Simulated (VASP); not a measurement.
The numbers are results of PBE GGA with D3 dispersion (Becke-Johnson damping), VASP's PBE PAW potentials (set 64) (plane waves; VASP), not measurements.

VASP input:

**KPOINTS**
```
Automatic mesh
0
Gamma
1 1 1
0 0 0
```

INCAR:
```
SYSTEM = N atom
ISPIN = 2
PREC = Normal
NUPDOWN = 3
LREAL = .FALSE.   ! projection in real space or not
LCHARG = .FALSE.
LWAVE = .FALSE.
LORBIT = 10
NELM = 200
EDIFF = 1E-6
ALGO = All   ! all-band CG
ISMEAR = 0   ! Gaussian
SIGMA = 0.01
MAGMOM = 3
IVDW = 12
GGA = PE   ! PBE
ISYM = 0
LASPH = .TRUE.
ENCUT = 520
```

### POSCAR
```
N atom
26.0
  0.4615384615   0.0000000000   0.0000000000
  0.0000000000   0.4807692308   0.0000000000
  0.0000000000   0.0000000000   0.5000000000
N
1
Cart
  0.0000000000   0.0000000000   0.0000000000
```

POTCAR, in this order: N (PBE.64 set). Program: vasp_gam. Read from the step before: WAVECAR.

Output of the run:

**OUTCAR**
```
 ion  position               nearest neighbor table
   1  0.000  0.000  0.000-
 Subroutine IBZKPT returns following result:
 Found      1 irreducible k-points:

 Following reciprocal coordinates:
            Coordinates               Weight
  0.000000  0.000000  0.000000      1.000000
   k-points           NKPTS =      1   k-points in BZ     NKDIM =      1   number of bands    NBANDS=      8
   number of dos      NEDOS =    301   number of ions     NIONS =      1
   total plane-waves  NPLWV = 392000
   dimension x,y,z NGX =    70 NGY =   70 NGZ =   80
   dimension x,y,z NGXF=   140 NGYF=  140 NGZF=  160
   ions per type =               1
   PREC   = normal    normal or accurate (medium, high low for compatibility)
   ISTART =      1    job   : 0-new  1-cont  2-samecut
   ICHARG =      0    charge: 1-file 2-atom 10-const
   ISPIN  =      2    spin polarized calculation?
   LNONCOLLINEAR =      F non collinear calculations
   LSORBIT =      F    spin-orbit coupling
   INIWAV =      1    electr: 0-lowe 1-rand  2-diag
   ENCUT  =  520.0 eV  38.22 Ry    6.18 a.u.  22.31 23.24 24.17*2*pi/ulx,y,z
   NELM   =    200;   NELMIN=  2; NELMDL=  0     # of ELM steps
   EDIFF  = 0.1E-05   stopping-criterion for ELM
   LREAL  =      F    real-space projection
   NLSPLINE    = F    spline interpolate recip. space projectors
   LMAXMIX     =    2 max onsite mixed and CHGCAR
   VOSKOWN=      0    Vosko Wilk Nusair interpolation
   EDIFFG = 0.1E-04   stopping-criterion for IOM
   NSW    =      0    number of steps for IOM
   NBLOCK =      1;   KBLOCK =      1    inner block; outer block
   IBRION =     -1    ionic relax: 0-MD 1-quasi-New 2-CG
   NFREE  =      0    steps in history (QN), initial steepest desc. (CG)
   ISIF   =      2    stress and relaxation
   ISYM   =      0    0-nonsym 1-usesym 2-fastsym
   TEIN   =    0.0    initial temperature
   TEBEG  =    0.0;   TEEND  =   0.0 temperature during run
   SMASS  =  -3.00    Nose mass-parameter (am)
   PSTRESS=    0.0 pullay stress
   NELECT =       5.0000    total number of electrons
   EFERMI =   0.00;   METHOD = LEGACY
   ISMEAR =     0;   SIGMA  =   0.01  broadening in eV -4-tet -1-fermi 0-gaus
   IALGO  =     58    algorithm
   LDIAG  =      T    sub-space diagonalisation (order eigenvalues)
   IMIX   =      4    mixing-type and parameters
     AMIX     =   0.40;   BMIX     =  1.00
     AMIX_MAG =   1.60;   BMIX_MAG =  1.00
     AMIN     =   0.10
   GGA     = PE    functional components
   VOSKOWN =     0    Vosko Wilk Nusair interpolation
   LHFCALC =     F    Hartree Fock is set to
   LHFONE  =     F    Hartree Fock one center treatment
   AEXX    =    0.0000 exact exchange contribution
   IVDW    =    12    specifies the selected vdW correction
   LEPSILON=     F    determine dielectric tensor
   LRPA    =     F    only Hartree local field effects (RPA)
  energy-cutoff  :      520.00
  volume of cell :     1950.00
      direct lattice vectors                 reciprocal lattice vectors
    12.000000000  0.000000000  0.000000000     0.083333333  0.000000000  0.000000000
     0.000000000 12.500000000  0.000000000     0.000000000  0.080000000  0.000000000
     0.000000000  0.000000000 13.000000000     0.000000000  0.000000000  0.076923077
 k-point     1 :   0.0000 0.0000 0.0000  plane waves:   26244
 maximum number of plane-waves:     26244
```

### OSZICAR
```
       N       E                     dE             d eps       ncg     rms           ort
SDA:   1    -0.312399585346E+01   -0.31240E+01    0.00000E+00     8   0.964E-09   0.000E+00
SDA:   2    -0.312399585401E+01   -0.54939E-09   -0.63634E-09     8   0.378E-09  -0.499E-09
   1 F= -.31240130E+01 E0= -.31240130E+01  d E =-.125017E-13  mag=     3.0000
```

### OUTCAR
```
------------------------ aborting loop because EDIFF is reached ----------------------------------------
 Edisp (eV)   -0.00002
  FORCE on cell =-STRESS in cart. coord.  units (eV):
  Direction    XX          YY          ZZ          XY          YZ          ZX
  --------------------------------------------------------------------------------------
  Total      -0.01610    -0.01397    -0.01682    -0.00000     0.00000     0.00000
  in kB      -0.01323    -0.01148    -0.01382    -0.00000     0.00000     0.00000
  external pressure =       -0.01 kB  Pullay stress =        0.00 kB
  volume of cell :     1950.00
      direct lattice vectors                 reciprocal lattice vectors
    12.000000000  0.000000000  0.000000000     0.083333333  0.000000000  0.000000000
     0.000000000 12.500000000  0.000000000     0.000000000  0.080000000  0.000000000
     0.000000000  0.000000000 13.000000000     0.000000000  0.000000000  0.076923077
 POSITION                                       TOTAL-FORCE (eV/Angst)
 -----------------------------------------------------------------------------------
      0.00000      0.00000      0.00000         0.000000      0.000000      0.000000
 -----------------------------------------------------------------------------------
    total drift:                                0.000000      0.000000      0.000000
  FREE ENERGIE OF THE ION-ELECTRON SYSTEM (eV)
  ---------------------------------------------------
  free  energy   TOTEN  =        -3.1240130330 eV

  energy  without entropy=       -3.1240130330  energy(sigma->0) =       -3.12401303

 total charge

# of ion       s       p       d       tot
------------------------------------------
    1        1.364   1.907   0.000   3.271

 magnetization (x)

# of ion       s       p       d       tot
------------------------------------------
    1        0.039   1.907   0.000   1.946
```
(Selected blocks of OUTCAR.)

The atom is in its quartet ground state, with three unpaired 2p electrons.

The cell is a free atom in a box.
